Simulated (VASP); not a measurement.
Method: PBEsol GGA, VASP's PBE PAW potentials (set 64) (plane waves; VASP 6.6.1).

Gaps are without spin-orbit coupling.

Problem. Order these relaxed crystals by band gap, smallest first: KI, Fm-3m (225); Mg3Sb2, P-3m1 (164); TePb, Fm-3m (225); NaTlO, P6_3mc (186).

Solution. Mg3Sb2, P-3m1 (164) (0.18 eV), TePb, Fm-3m (225) (0.65 eV), NaTlO, P6_3mc (186) (0.85 eV), KI, Fm-3m (225) (3.86 eV)
